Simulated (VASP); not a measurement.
All values below come from PBE GGA + U (Dudarev), VASP's PBE PAW potentials (set 64) (plane waves; VASP 6.6.1).

VASP input:

File POSCAR:
```
CoAl
1
    2.8600000000     0.0000000000     0.0000000000
    0.0000000000     2.8600000000     0.0000000000
    0.0000000000     0.0000000000     2.8600000000
Al Co
1 1
Direct
  0.5000000000   0.5000000000   0.5000000000
  0.0000000000   0.0000000000   0.0000000000
```

**INCAR**
```
SYSTEM = CoAl
PREC = Accurate; ENCUT = 400; LREAL = .FALSE.
LASPH = .TRUE.
EDIFF = 1E-6; NELM = 100; ALGO = Normal
LMAXMIX = 4
ISMEAR = 1; SIGMA = 0.1
GGA = PE
LDAUL = -1 2
LDAUU = 0 6.0
LDAUJ = 0 0
LDAU = .TRUE.; LDAUTYPE = 2; LDAUPRINT = 1
ISIF = 2
LWAVE = .FALSE.; LCHARG = .FALSE.; LORBIT = 10
```

**KPOINTS**
```
Automatic mesh
0
Gamma
11 11 11
0 0 0
```

POTCAR, in this order: Al Co (PBE.64 set). Program: vasp_std.

Output

OUTCAR:
```
 ion  position               nearest neighbor table
   1  0.500  0.500  0.500-   2 2.48   2 2.48   2 2.48   2 2.48   2 2.48   2 2.48   2 2.48   2 2.48
  LATTYP: Found a simple cubic cell.
 ALAT       =     2.8600000000
 Subroutine PRICEL returns:
 Original cell was already a primitive cell.
 Subroutine GETGRP returns: Found 48 space group operations
The static configuration has the point symmetry O_h .
The dynamic configuration has the point symmetry O_h .
 Subroutine INISYM returns: Found 48 space group operations
 Subroutine IBZKPT returns following result:
 Found     56 irreducible k-points:

 Following reciprocal coordinates:
            Coordinates               Weight
  0.000000  0.000000  0.000000      1.000000
  0.090909  0.000000  0.000000      6.000000
  0.181818  0.000000  0.000000      6.000000
  0.272727  0.000000  0.000000      6.000000
  0.363636  0.000000  0.000000      6.000000
  0.454545  0.000000  0.000000      6.000000
  0.090909  0.090909  0.000000     12.000000
  0.181818  0.090909  0.000000     24.000000
  0.272727  0.090909  0.000000     24.000000
  0.363636  0.090909  0.000000     24.000000
...
```

**OSZICAR**
```
       N       E                     dE             d eps       ncg     rms          rms(c)
DAV:   1     0.364905803861E+02    0.36491E+02   -0.46568E+03  1152   0.103E+03
DAV:   2    -0.617091768605E+01   -0.42661E+02   -0.40283E+02  1136   0.172E+02
DAV:   3    -0.727581699743E+01   -0.11049E+01   -0.11005E+01  1326   0.383E+01
DAV:   4    -0.729158156224E+01   -0.15765E-01   -0.15761E-01  1362   0.405E+00
DAV:   5    -0.729202790058E+01   -0.44634E-03   -0.44633E-03  1284   0.653E-01    0.941E+00
DAV:   6    -0.830918293686E+01   -0.10172E+01   -0.26220E+01  1240   0.800E+01    0.983E+00
DAV:   7    -0.680432343651E+01    0.15049E+01   -0.12332E+01  1238   0.522E+01    0.200E+00
DAV:   8    -0.687438007049E+01   -0.70057E-01   -0.18266E-01  1434   0.585E+00    0.825E-01
DAV:   9    -0.690914957256E+01   -0.34770E-01   -0.75986E-02  1514   0.408E+00    0.310E-01
DAV:  10    -0.692104570632E+01   -0.11896E-01   -0.37309E-02  1436   0.230E+00    0.151E-01
DAV:  11    -0.692153418111E+01   -0.48847E-03   -0.32885E-03  1296   0.953E-01    0.383E-02
DAV:  12    -0.692157252008E+01   -0.38339E-04   -0.28553E-04  1412   0.257E-01    0.108E-02
DAV:  13    -0.692157346672E+01   -0.94663E-06   -0.36945E-06   998   0.230E-02
   1 F= -.69215735E+01 E0= -.69216419E+01  d E =0.205333E-03
```

### OUTCAR
```
------------------------ aborting loop because EDIFF is reached ----------------------------------------
  FORCE on cell =-STRESS in cart. coord.  units (eV):
  Direction    XX          YY          ZZ          XY          YZ          ZX
  --------------------------------------------------------------------------------------
  Total       -1.4336414     -1.4336414     -1.4336414      0.0000000     -0.0000000      0.0000000
  in kB      -98.1867806    -98.1867806    -98.1867806      0.0000000     -0.0000000      0.0000000
  external PRESSURE =     -98.1867806 kB  Pullay stress =       0.0000000 kB
  volume of cell :       23.39
      direct lattice vectors                 reciprocal lattice vectors
     2.860000000  0.000000000  0.000000000     0.349650350  0.000000000  0.000000000
     0.000000000  2.860000000  0.000000000     0.000000000  0.349650350  0.000000000
     0.000000000  0.000000000  2.860000000     0.000000000  0.000000000  0.349650350
 POSITION                                       TOTAL-FORCE (eV/Angst)
 -----------------------------------------------------------------------------------
      1.43000      1.43000      1.43000         0.000000      0.000000      0.000000
      0.00000      0.00000      0.00000         0.000000      0.000000      0.000000
 -----------------------------------------------------------------------------------
    total drift:                               -0.000000      0.000000     -0.000000
  FREE ENERGIE OF THE ION-ELECTRON SYSTEM (eV)
  ---------------------------------------------------
  free  energy   TOTEN  =        -6.9215734667 eV

  energy  without entropy=       -6.9217788000  energy(sigma->0) =       -6.92164191

 total charge

# of ion       s       p       d       tot
------------------------------------------
    1        0.388   0.403   0.000   0.791
    2        0.412   0.497   7.694   8.603
--------------------------------------------------
tot          0.800   0.900   7.694   9.394
```
(Selected blocks of OUTCAR.)

File OUTCAR:
```
 val. band max:       10.2722260589   @ k =   0.4545   0.4545   0.0909

 cond. band min:      10.3687427742   @ k =   0.4545   0.4545   0.1818


 Fermi energy:        10.3139996776

 k-point     1 :       0.0000    0.0000    0.0000
  band No.  band energies     occupation
      1      -0.5880      2.00000
      2       7.4330      2.00000
      3       7.4330      2.00000
      4       8.0351      2.00000
      5       8.0351      2.00000
      6       8.0351      2.00000
      7      16.3175      0.00000
      8      16.3175      0.00000
      9      16.3175      0.00000
     10      18.9986      0.00000

 k-point     2 :       0.0909    0.0000    0.0000
  band No.  band energies     occupation
      1      -0.4329      2.00000
      2       7.4165      2.00000
      3       7.4769      2.00000
      4       7.9631      2.00000
      5       7.9631      2.00000
      6       8.0425      2.00000
      7      14.9932      0.00000
      8      16.5162      0.00000
      9      16.5162      0.00000
     10      18.9809      0.00000

 k-point     3 :       0.1818    0.0000    0.0000
  band No.  band energies     occupation
      1       0.0282      2.00000
      2       7.2908      2.00000
      3       7.5974      2.00000
      4       7.7809      2.00000
      5       7.7809      2.00000
      6       8.0641      2.00000
      7      13.0858      0.00000
      8      17.0846      0.00000
      9      17.0846      0.00000
     10      18.9302      0.00000

 k-point     4 :       0.2727    0.0000    0.0000
  band No.  band energies     occupation
      1       0.7813      2.00000
      2       6.8199      2.00000
      3       7.5578      2.00000
      4       7.5578      2.00000
      5       7.7619      2.00000
      6       8.0922      2.00000
      7      11.6186     -0.00000
      8      17.9610      0.00000
      9      17.9610      0.00000
     10      18.8525      0.00000

 k-point     5 :       0.3636    0.0000    0.0000
...
```

The compound is CoAl in the CsCl type structure. It is a metal with itinerant d electrons, for which a U of 6 eV on Co is not a suitable choice: the run shows what the setting does, and its pressure and levels are not a prediction for CoAl. The band edges printed are only the mesh levels nearest the Fermi energy, not a gap. The cell was not relaxed at this level. The run is one of a series of settings (LDAU = .TRUE., LDAUJ = 0 0, LDAUL = -1 2, LDAUTYPE = 2, LDAUU = 0 6.0 against the base run), some of them coarse on purpose. The run is not spin-polarised, so no magnetic state was tried.
